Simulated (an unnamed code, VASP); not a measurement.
# TiW (Ti-W stack, (111) layers) in two plane-wave programs

Wanted: the spread between two codes on one cell, functional and k mesh. Of the first pair: The structure shown is the start of the unnamed-code relaxation below; VASP solves that cell, so the two are compared at the walk's first step.

Method: plane waves, with VASP 6.6.1 beside it; LDA, in the unnamed code.

## 1. Starting point

The cell holds 2 atoms: 1 Ti and 1 W. Its edges and angles: a = 2.815 Å, b = 2.815 Å, c = 28.397 Å, α = 90.0°, β = 90.0°, γ = 120.0°. It derives from TiW. Vacuum lies along c. The height across the vacuum is the one that the program set for its solve, not the one typed.

## 2. The unnamed code: relaxation, LDA

The unnamed code runs on its PAW soft_1 files.

The two programs are compared at the cell with which this relaxation starts, whose forces are those of its first step.

File input.yaml:

```yaml
crystal:
  lattice:
    - [2.81524, 0.0, 0.0]
    - [-1.40762, 2.43807, 0.0]
    - [0.0, 0.0, 13.29863]
  atoms:
    - { symbol: Ti, position: [0.0, 0.0, 0.41357632] }
    - { symbol: W, position: [0.33333333, 0.66666667, 0.58642368] }
  periodic: [true, true, false]
kpoints:
  mp_grid: { grid: [12, 12, 1] }
hamiltonian:
  xc: lda
  pseudopotentials: { kind: paw, paw: { folder: soft_1 }, xc_functional: pbe }
scf:
  occupations: { method: gaussian, width: 0.1 }
output:
  forces: true
  stress: true
  eigenvalues: true
  write_density: true
  write_potential: true
  elf: true
  volumetric_format: npy
relax:
  adjacent_minimum: "off"
  f_tol: 0.005
  max_steps: 80
  cell: { stress_2d_tol: 0.02 }
```

Launch:

```sh
$ dft run input.yaml --threads 4 --pin off --max-ram 12288MiB --backend cpu --events-out ev --progress --plain --runs-dir out
```

Numbers of over 12 decimals in the logs are rounded to 6 here.

Output:

```text
Warning: crystal.periodic: the lattice vector that does not repeat stood 0.000° off the slab's normal, 13.299 Å along it as the deck builds it. The run solves the slab on a vector along the normal, 28.397 Å long, with every atom where it was (on the deck's vector they left 11.00 Å outside them, and the widest stretch free of ions among them is 2.30 Å). A fractional position that the run reports is one of the run's ce [...]
crystal.periodic: the lattice vector that does not repeat stood 0.000° off the slab's normal, 13.299 Å along it as the deck builds it. The run solves the slab on a vector along the normal, 28.397 Å long, with every atom where it was (on the deck's vector they left 11.00 Å outside them, and the widest stretch free of ions among them is 2.30 Å). A fractional position that the run reports is one of the run's cell, which [...]
Engine: dft, aarch64-unknown-linux-gnu
Pseudopotentials: kind: paw
Pseudopotential: Ti, paw, valence charge 12, recommended cutoff 420 eV (normal), soft_1/Ti.paw
Pseudopotential: W, paw, valence charge 14, recommended cutoff 420 eV (normal), soft_1/W.paw
Functional definition: SPW92
  exchange = slater_x
  correlation = pw_c
Crystal: 2 atoms, lattice volume = 194.912 Å³
Basis set: ecut = 420 eV, 3875 PW (Γ)
Bands: 17, of which v1, the nominal top of the filled ones, is band 13 counted from 1 (12 counted from 0)
Symmetry: 6 space group operations
Space group: P3m1 (ITA 156), of the structure as read, at distance tolerance 5.8e-5 Å
k-points: 19 of 144 (time reversal used)
Non-local potential: Ti, projectors of the file, l = 0: 3, l = 1: 2, l = 2: 3, l = 3: 1
Non-local potential: W, projectors of the file, l = 0: 3, l = 1: 2, l = 2: 2, l = 3: 1
PAW form: soft (Blöchl's): semilocal exchange-correlation on the pseudo side does not see the compensation charge
PAW frozen core: Ti, regenerated for the run's functional, and the local potential with it (the file was generated under x = pbe(κ = 0.804, μ = 0.219515), c = pbe(β = 0.066725))
PAW frozen core: W, regenerated for the run's functional, and the local potential with it (the file was generated under x = pbe(κ = 0.804, μ = 0.219515), c = pbe(β = 0.066725))
PAW one-centre angular grid: Ti, 590 points (default); XC on 64 Gauss nodes
PAW one-centre angular grid: W, 590 points (default); XC on 64 Gauss nodes
Initial density: superposition of atomic densities (neutral atoms: chi_scale 0, normalization atom)
Initial wavefunctions: pseudopotential atomic-orbital guess
Functional: x = slater, c = lda
SCF iter   1: F=—  HF=-12579.890189 eV  |F-HF|=—  |Δ(HF+E_count)|=         —  Δρ=2.79e-2  dr2=8.48e0  ethr=3.10e-3  ⟨swp⟩=12.3  Hψ=2785  notcnv=0
preconditioner: auto → LDOS  [metal: Δε(μ)=0.012 eV  Ē_g=3.751 eV  σ=0.100 eV  W_gap=0.07  n_scr=16 (ndim 8)  ℏωp=8.4 eV  f_vac=0.738  D(μ)=3.83/eV (n_scr^D=16)  β→1.0]
SCF iter   2: F=—  HF=-12578.799676 eV  |F-HF|=—  |Δ(HF+E_count)|=    1.09e0  Δρ=2.29e-2  dr2=4.06e0  ethr=3.10e-3  ⟨swp⟩=5.5  Hψ=1232  notcnv=0  defer=2
[...]
iter 1 solved again at ethr=7.05e-8 eV; its pass at ethr=3.10e-3 eV (dr2=1.83e-5 eV) is discarded
SCF iter   1: F=—  HF=-12578.497195 eV  |F-HF|=—  |Δ(HF+E_count)|=         —  Δρ=2.89e-5  dr2=1.81e-5  ethr=7.05e-8  ⟨swp⟩=1.7  Hψ=2483  notcnv=0
preconditioner: auto → LDOS  [metal: Δε(μ)=0.011 eV  Ē_g=3.773 eV  σ=0.100 eV  W_gap=0.06  n_scr=16 (ndim 8)  ℏωp=8.9 eV  f_vac=0.745  D(μ)=5.75/eV (n_scr^D=22)  β→1.0]
SCF iter   2: F=—  HF=-12578.497199 eV  |F-HF|=—  |Δ(HF+E_count)|=   4.26e-6  Δρ=1.36e-5  dr2=1.18e-6  ethr=6.95e-8  ⟨swp⟩=2.0  Hψ=417  notcnv=0
SCF iter   3: F=—  HF=-12578.497274 eV  |F-HF|=—  |Δ(HF+E_count)|=   7.55e-5  Δρ=9.29e-6  dr2=7.62e-7  ethr=4.53e-9  ⟨swp⟩=4.5  Hψ=801  notcnv=0
SCF iter   4: F=—  HF=-12578.497275 eV  |F-HF|=—  |Δ(HF+E_count)|=   6.62e-8  Δρ=1.40e-6  dr2=1.79e-8  ethr=2.93e-9  ⟨swp⟩=2.9  Hψ=518  notcnv=0
SCF iter   5: F=-12578.497275 eV  HF=-12578.497275 eV  |F-HF|=3.37e-10  |Δ(HF+E_count)|=   9.49e-9  Δρ=6.36e-7  dr2=7.32e-10  ethr=5.23e-12  ⟨swp⟩=15.9  Hψ=3745  notcnv=0
SCF 6 converged in 5 iterations: F = -12578.497275 eV  dr2 = 7.32e-10
  Residual-converged pass: ⟨swp⟩=1.1  Hψ=403  notcnv=0  max |occ|·‖R‖ = 7.0e-9 eV (tolerance 1.0e-8 eV)  dr2=7.32e-10  dr2_onsite=6.09e-11  max |Δocc| = 7.4e-12
relax step   6: F+E_penalty+E_count = -12578.49727456 eV  Δ(F+E_penalty+E_count) = +1.845e-7 eV  max|allowed force component| = 8.493e-5 eV/Å  Δτ_max = 0.0002 Å  P = +0.001 N/m  Ω = 174.118 Å³  energy of the carried Pulay correction = +7.906e-4 eV  fix = [c, alpha, beta]  reactions: c +0.000 N/m  (5 SCF iters, dr2 threshold 1.36e-9 eV, accepted)
Initial wavefunctions: pseudopotential atomic-orbital guess (no wavefunctions were taken with the density)
iter 1 solved again at ethr=8.17e-6 eV; its pass at ethr=3.10e-3 eV (dr2=2.12e-3 eV) is discarded
SCF iter   1: F=—  HF=-12578.496525 eV  |F-HF|=—  |Δ(HF+E_count)|=         —  Δρ=6.14e-5  dr2=8.93e-7  ethr=8.17e-6  ⟨swp⟩=4.6  Hψ=3763  notcnv=0
eigensolver tolerance schedule: the retry pair's looser diagonalisation over-reported the residual by 2376.46 of it (diagonalisation noise at an unbounded share of the residual, at the tolerance the schedule requests for it); recorded, not acted on — ethr = c·dr2/N_el stays at c = 1.0e-1
SCF iter   2: F=—  HF=-12578.496520 eV  |F-HF|=—  |Δ(HF+E_count)|=   5.58e-6  Δρ=5.88e-6  dr2=1.57e-7  ethr=3.44e-9  ⟨swp⟩=5.7  Hψ=1108  notcnv=0
SCF iter   3: F=—  HF=-12578.496520 eV  |F-HF|=—  |Δ(HF+E_count)|=   3.18e-8  Δρ=2.74e-6  dr2=7.82e-8  ethr=6.05e-10  ⟨swp⟩=3.2  Hψ=670  notcnv=0
SCF iter   4: F=—  HF=-12578.496520 eV  |F-HF|=—  |Δ(HF+E_count)|=   2.71e-8  Δρ=1.28e-6  dr2=1.27e-8  ethr=3.01e-10  ⟨swp⟩=3.5  Hψ=613  notcnv=0
SCF iter   5: F=—  HF=-12578.496520 eV  |F-HF|=—  |Δ(HF+E_count)|=   1.03e-8  Δρ=3.81e-7  dr2=7.71e-10  ethr=4.89e-11  ⟨swp⟩=3.9  Hψ=655  notcnv=0
SCF iter   6: F=—  HF=-12578.496520 eV  |F-HF|=—  |Δ(HF+E_count)|=   1.47e-9  Δρ=1.06e-7  dr2=7.66e-11  ethr=2.97e-12  ⟨swp⟩=3.8  Hψ=675  notcnv=0
SCF iter   7: F=—  HF=-12578.496520 eV  |F-HF|=—  |Δ(HF+E_count)|=  1.95e-10  Δρ=2.83e-8  dr2=5.02e-12  ethr=1.00e-12  ⟨swp⟩=1.7  Hψ=371  notcnv=0
SCF iter   8: F=-12578.496520 eV  HF=-12578.496520 eV  |F-HF|=1.27e-11  |Δ(HF+E_count)|=  1.27e-11  Δρ=1.33e-8  dr2=4.60e-13  ethr=1.00e-12  ⟨swp⟩=13.9  Hψ=2482  notcnv=0
SCF 7 converged in 8 iterations: F = -12578.496520 eV  dr2 = 4.60e-13
relax step   7: F+E_penalty+E_count = -12578.49651984 eV  Δ(F+E_penalty+E_count) = +7.547e-4 eV  max|allowed force component| = 2.940e-4 eV/Å  Δτ_max = 0.0000 Å  P = -0.001 N/m  Ω = 174.118 Å³  fix = [c, alpha, beta]  reactions: c -0.000 N/m  stress off target by 6.33e-4 N/m on what of the cell is left free  SCF on the basis re-selected at this cell (its energy is not comparable with the rows above)  (8 SCF iters)
basis re-selected at this cell: Δ(F+E_penalty+E_count) = +7.547e-4 eV, ΔP = -0.001 N/m vs the last step (what re-selecting the basis moved, of the pressure what is left beyond the Pulay correction that the steps carried, after the strain that the cell walked since its last selection, with what the two solves' SCF thresholds leave and, on support functions, any second-order correction that the steps lacked; it is no measure of the basis error at this ecutwfc). The dense FFT grid was sized anew with the basis: this SCF ran on 18×18×192 points, the steps before it on 20×20×192, so part of this shift can come from that change (see relax.cell in the input reference). [rest of the remark cut]
WARN: The output density's exchange-correlation potential varies sharply where the density is thin. Do not read a vacuum level from v_tot or v_xc, or from such a field of the output density. On a cell that repeats whose density bears no net charge and no dipole along the vacuum's axis use v_es (v_loc + v_h of the components); under efield.dipole_correction with no amplitude use v_es + v_field, which holds any externa [...]
SCF converged after 8 iterations
Free energy (F): -12578.496520 eV
Harris-Foulkes:  -12578.496520 eV  (|F-HF|=1.27e-11)
Internal energy: -12578.467777 eV  (E = F + TS)
E sigma→0 (E₀):  -12578.482149 eV
Entropy (-TS):   -0.028742 eV (-14.371 meV/atom)
Fermi energy:    -5.102286 eV
--- Per-component energies (eV) ---
  E_band       = -835.656056
  E_kinetic    = 707.899819
  E_local      = -57575.591497  (includes V_loc(G=0)·N_el)
  E_nonlocal   = 47.516269
  E_hartree    = 28352.637175
  E_xc         = -380.332949
  E_vxc        = -375.659333  (∫ρ·V_xc dr)
  E_paw        = -9319.949847  (= ΣΔE_a)
  E_vpaw       = -345.095721  (= ΣTr[D̂ρ^β])
  E_aug_tail   = 0.000063  (compensation charges beyond the density's cutoff)
  E_ewald      = 25588.743990
  E_core_change = 0.609200  (= ΣΔE_core)
  E_smearing   = -0.028742  (= −TS)
  E_closure    = -0.000000  (closes the sum)
  Σ components = -12578.496520   (vs F -12578.496520, Δ=0.00e0)
--- Forces (eV/Å), atoms counted from 1 ---
  atom   1  Ti    -0.00000000     0.00000000    -0.00036001
  atom   2  W     -0.00000000    -0.00000000     0.00022802
  max |Σ_I F_I| component: 1.32e-4 eV/Å
--- 2D stress c σ (N/m, compression-positive) ---
       -0.000633       0.000000      -0.000000
        0.000000      -0.000633      -0.000000
       -0.000000      -0.000000      -0.000000
  P = ½ c Tr σ = -0.0006 N/m
--- Band table (eV; the first three rows and the last of 19) ---
  k-point 0: bands = [... 9 lower, -9.6267, -6.6064, -5.5603, -5.3470, -5.3470, -4.9023, -4.0600, -4.0600]
  k-point 1: bands = [... 9 lower, -9.3764, -6.5092, -5.7579, -5.4608, -5.1025, -5.0358, -4.2110, -3.8796]
  k-point 2: bands = [... 9 lower, -8.7324, -6.4663, -6.2281, -5.9542, -5.0526, -4.4827, -4.1429, -3.3843]
  k-point 18: bands = [... 9 lower, -7.1925, -6.4304, -6.1142, -6.1031, -4.9569, -4.9366, -3.3341, -2.0882]
--- Relaxed structure (6 steps of the walk, 6 accepted, 1 SCFs on fresh bases) ---
  F+E_penalty+E_count = -12578.49651984 eV   max|allowed force component| = 2.940e-4 eV/Å   (the final SCF, on the basis selected at the relaxed cell)
  cell:  # Å, volume = 174.1177 Å³
    - [2.660834, -1.1428342519768697e-17, 0]
    - [-1.330417, 2.304350, 0]
    - [0, 0, 28.397266]
  atoms:
    - { symbol: Ti, position: [-1.850371700815422e-17, -9.251858607474683e-18, 0.191972] }
    - { symbol: W, position: [0.333333, 0.666667, 0.276334] }
```

Elapsed: 14 s, on 4 threads of Arm Neoverse V2, shared host; peak memory 0.54 GiB.

## 3. VASP: single point, LDA, start cell, pair 1

The same cell, functional (in two slightly different forms), mesh and smearing now go to VASP, with its own data sets.

Lines of VASP's logs that name or quote its potential files are left out.

File INCAR:

```
SYSTEM = TiW
PREC = Accurate
ENCUT = 520
EDIFF = 1E-06
NELM = 120
ISMEAR = 0
SIGMA = 0.1
LREAL = .FALSE.
ALGO = Normal
GGA = CA
NBANDS = 15
LASPH = .TRUE.
LORBIT = 11
LWAVE = .FALSE.
LCHARG = .FALSE.
ISIF = 2
LDIPOL = .TRUE.
IDIPOL = 3
DIPOL = 0.5 0.5 0.234
LVHAR = .TRUE.
GGA_COMPAT = .FALSE.
NELMDL = -8
```

File POSCAR:

```
TiW
1.0
    2.8152400000      0.0000000000      0.0000000000
   -1.4076200000      2.4380700000      0.0000000000
    0.0000000000      0.0000000000     28.3972660000
Ti W
1 1
Direct
    0.0000000000      0.0000000000      0.1936805466
    0.3333333333      0.6666666667      0.2746261559
```

File KPOINTS:

```
Automatic mesh
0
Gamma
12 12 1
0 0 0
```

PAW data sets: Ti_sv and W (LDA family, release 64).

Launch:

```sh
$ mpirun -np 1 vasp_std
```

Output:

```text
[banner, memory and clock lines left out]
running    1 mpi-ranks, on    1 nodes
 distrk:  each k-point on    1 cores,    1 groups
 distr:  one band on    1 cores,    1 groups

 POSCAR found type information on POSCAR TiW
 POSCAR found :  2 types and       2 ions
 LDA part: xc-table for (Slater(with rela. corr.)+CA(PZ))
 , standard interpolation
 POSCAR, INCAR and KPOINTS ok, starting setup
 FFT: planning ... GRIDC
 FFT: planning ... GRID_SOFT
 FFT: planning ... GRID
 WAVECAR not read
 entering main loop
       N       E                     dE             d eps       ncg     rms          rms(c)
DAV:   1     0.911593508892E+02    0.91159E+02   -0.87975E+03   722   0.933E+02
DAV:   2    -0.683263264583E+01   -0.97992E+02   -0.92454E+02   742   0.222E+02
DAV:   3    -0.213980881770E+02   -0.14565E+02   -0.13900E+02  1082   0.699E+01
DAV:   4    -0.221559055548E+02   -0.75782E+00   -0.75489E+00   711   0.171E+01
DAV:   5    -0.222081558181E+02   -0.52250E-01   -0.52240E-01   938   0.369E+00
DAV:   6    -0.222085070215E+02   -0.35120E-03   -0.35120E-03   711   0.386E-01
DAV:   7    -0.222085198526E+02   -0.12831E-04   -0.12831E-04   882   0.584E-02
DAV:   8    -0.222085199868E+02   -0.13418E-06   -0.13441E-06   705   0.624E-03    0.173E+01
DAV:   9    -0.264198416347E+02   -0.42113E+01   -0.33715E+01   839   0.371E+01    0.173E+01
DAV:  10    -0.283486021246E+02   -0.19288E+01   -0.97689E+01  1028   0.514E+01    0.146E+01
DAV:  11    -0.203181175744E+02    0.80305E+01   -0.34890E+01   856   0.195E+01    0.557E+00
DAV:  12    -0.200040550140E+02    0.31406E+00   -0.12873E+00   847   0.814E+00    0.234E+00
DAV:  13    -0.199608354438E+02    0.43220E-01   -0.10346E-01   808   0.252E+00    0.129E+00
DAV:  14    -0.199459850550E+02    0.14850E-01   -0.89204E-02   668   0.225E+00    0.387E-01
[...]
DAV:  22    -0.199436094697E+02   -0.58002E-04   -0.97550E-06   654   0.153E-02    0.606E-03
DAV:  23    -0.199436640603E+02   -0.54591E-04   -0.12820E-05   675   0.296E-02    0.764E-03
DAV:  24    -0.199436897419E+02   -0.25682E-04   -0.31578E-06   654   0.138E-02    0.316E-03
DAV:  25    -0.199436985663E+02   -0.88243E-05   -0.12020E-06   548   0.651E-03    0.105E-03
DAV:  26    -0.199437062902E+02   -0.77239E-05   -0.32688E-07   476   0.246E-03    0.708E-04
DAV:  27    -0.199437093282E+02   -0.30380E-05   -0.91843E-08   377   0.158E-03    0.372E-04
DAV:  28    -0.199437118422E+02   -0.25140E-05   -0.11364E-07   448   0.113E-03    0.265E-04
DAV:  29    -0.199437128261E+02   -0.98390E-06   -0.65609E-08   356   0.144E-03
   1 F= -.19943713E+02 E0= -.19929742E+02  d E =-.279416E-01
```

Parts of OUTCAR (step 3):

```text
ion  position               nearest neighbor table
   1  0.000  0.000  0.194-   2 2.82   2 2.82   2 2.82
   2  0.333  0.667  0.275-   1 2.82   1 2.82   1 2.82

  LATTYP: Found a hexagonal cell.
 ALAT       =     2.8152400000
 C/A-ratio  =    10.0869787301

 Subroutine GETGRP returns: Found  6 space group operations
 (whereof  6 operations were pure point group operations)

The static configuration has the point symmetry C_3v.

 Found     19 irreducible k-points:

   k-points           NKPTS =     19   k-points in BZ     NKDIM =     19   number of bands    NBANDS=     15

   dimension x,y,z NGX =    24 NGY =   24 NGZ =  216
   dimension x,y,z NGXF=    48 NGYF=   48 NGZF=  432

   ENCUT  =  520.0 eV  38.22 Ry    6.18 a.u.   5.23  5.23 52.80*2*pi/ulx,y,z

   NELECT =      18.0000    total number of electrons

 k-points in reciprocal lattice and weights: Automatic mesh
   0.00000000  0.00000000  0.00000000       0.007
   0.08333333 -0.00000000  0.00000000       0.042
   0.16666667 -0.00000000  0.00000000       0.042
   0.25000000 -0.00000000  0.00000000       0.042
   0.33333333 -0.00000000  0.00000000       0.042
   0.41666667 -0.00000000  0.00000000       0.042
   0.50000000 -0.00000000  0.00000000       0.021
   0.08333333  0.08333333  0.00000000       0.042
   0.16666667  0.08333333  0.00000000       0.083
[...]
0.33333333  0.25000000  0.00000000       0.083
   0.33333333  0.33333333  0.00000000       0.014

 dipolmoment           0.000000      0.000000      0.031288 electrons x Angstroem

 average (electrostatic) potential at core
       1 -83.2655       2 -48.2684

 E-fermi :  -2.5637

 k-point     1 :       0.0000    0.0000    0.0000
  band No.  band energies     occupation
    ...
      6      -6.8719      2.00000
      7      -3.5775      2.00000
      8      -2.8059      1.99939
      9      -2.7456      1.98989
     10      -2.7456      1.98989
     11      -2.0554      0.00000
     12      -1.8209      0.00000
     13      -1.8209      0.00000
     14      -0.1675      0.00000
     15      -0.1675      0.00000

 k-point     2 :       0.0833   -0.0000    0.0000
  band No.  band energies     occupation
    ...
      5      -9.2148      2.00000
      6      -6.6532      2.00000
      7      -3.5628      2.00000
      8      -3.0804      2.00000
      9      -2.6341      1.68056
     10      -2.5037      0.39596
     11      -2.3967      0.01819
     12      -1.8536      0.00000
     13      -1.6881      0.00000
     14      -0.2656      0.00000
    ...

 k-point     3 :       0.1667   -0.0000    0.0000
  band No.  band energies     occupation
    ...
      5      -8.4621      2.00000
      6      -6.0687      2.00000
      7      -3.7506      2.00000
      8      -3.4907      2.00000
      9      -3.0485      2.00000
     10      -2.3525      0.00281
     11      -1.9657      0.00000
     12      -1.8343      0.00000
     13      -1.3418      0.00000
     14      -0.3787      0.00000
    ...

  Total       -4.9677849     -4.9677875     -0.5129605      0.0000000      0.0000000     -0.0000000
  in kB      -40.8352520    -40.8352735     -4.2165417      0.0000000      0.0000000     -0.0000000
  external PRESSURE =     -28.6290224 kB  Pullay stress =       0.0000000 kB

  energy-cutoff  :      520.00
  volume of cell :      194.91
      direct lattice vectors                 reciprocal lattice vectors
     2.815240000  0.000000000  0.000000000     0.355209503  0.205080248  0.000000000
    -1.407620000  2.438070000  0.000000000     0.000000000  0.410160496  0.000000000
     0.000000000  0.000000000 28.397266000     0.000000000  0.000000000  0.035214658

 POSITION                                       TOTAL-FORCE (eV/Angst)
 -----------------------------------------------------------------------------------
      0.00000      0.00000      5.50000        -0.000000     -0.000000      0.218417
     -0.00000      1.62538      7.79863         0.000000      0.000000     -0.218417
 -----------------------------------------------------------------------------------
    total drift:                                0.000000      0.000000     -0.000781

  FREE ENERGIE OF THE ION-ELECTRON SYSTEM (eV)
  ---------------------------------------------------
  free  energy   TOTEN  =       -19.9437128261 eV

  energy  without entropy=      -19.9157712379  energy(sigma->0) =      -19.92974203

 vacuum level on the upper side and lower side of the slab         2.640         1.815

 total charge
# of ion       s       p       d       tot
------------------------------------------
    1        2.263   6.092   1.976  10.331
    2        0.698   0.470   4.030   5.198
--------------------------------------------------
tot          2.961   6.562   6.006  15.529

[... 3 further parts left out ...]
```

The run ends at a pressure of -2.86 GPa, with forces up to 0.22 eV/Å.

## 4. Differences

Known differences besides the potentials themselves: the two LDA forms differ slightly; the unnamed code cuts the interaction across the vacuum, VASP repeats the sheet with a dipole correction (LDIPOL); the data sets hold 26 valence electrons in the unnamed code (on its PAW soft_1 files) and 18 in VASP; the cutoff is 420 eV in the unnamed code and 520 eV in VASP; VASP's log shows a relativistic correction to its local exchange, the unnamed code's none. Total energies have different zeros and are not compared.

Forces (eV/Å; atoms numbered as in POSCAR):

| atom | unnamed code x, y, z | VASP x, y, z |
| --- | --- | --- |
| Ti1 | 0.000, 0.000, 0.178 | 0.000, 0.000, 0.218 |
| W2 | 0.000, 0.000, -0.178 | 0.000, 0.000, -0.218 |

The forces differ by 23 meV/Å r.m.s., which is 18.5 % of the r.m.s. force of 0.126 eV/Å (both taken over all components). Where the cell holds vacuum, a pressure given here is an average over it and none of the material.

## 5. What the set-up changes

Further runs change the set-up of one program: the unnamed code's method, potentials or start, or VASP's data sets, cutoff or form of LDA. The table gives that difference for each run.

| run | r.m.s. force difference (meV/Å) |
| --- | --- |
| as above | 23 |
| VASP with the data sets Ti_sv and W_sv and a cutoff of 400 eV | 16 |

## 6. The unnamed code: relaxation, LDA

This run makes the geometry at which the two programs are then compared.

The structure compared here is the end of the unnamed-code relaxation.

This is the run of step 2 again, met here at its other cell.

(Continued in part 2 of 2.)

[Lines on the potential files, build, host, timing and source positions are cut from VASP's logs without a mark.]

[Logs are printed without paths, hosts, clocks, repeated set-up lines and the standing remarks that a program may print on its own settings, such as how far it seeks lower states.]

[Hosts, paths, dates, database ids (printed as entryN), source tags and the programs' standing remarks are cut or masked in the printed files.]

[VASP runs that did not converge can be left out without a line of their own.]
